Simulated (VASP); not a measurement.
Data:

```xyz
4
Lattice="1.8872 -3.3995 0.0000 1.8872 3.3995 0.0000 0.0000 0.0000 12.5468" Properties=species:S:1:pos:R:3 pbc="T T T"
La     1.8872    -3.3995     6.2734
La     1.8872    -3.3995     0.0000
La     1.8872     1.1332     3.1367
La     1.8872    -1.1332     9.4101
```

These are PBE GGA, VASP's PBE PAW potentials (set 64) (plane waves; VASP) values and carry that method's errors. Settings: 480 eV cut-off, 10×10×4 Γ-centred mesh, first-order Methfessel-Paxton smearing of 0.10 eV, potentials La.

Give the stress tensor in GPa (positive for a compressed cell).

```
-0.97   0.00   0.00
 0.00  -2.10   0.00
 0.00   0.00  -2.24
```
The pressure is its mean diagonal, -1.77 GPa.

The compound is La in the dhcp structure. This cell was strained or had an atom moved on purpose.
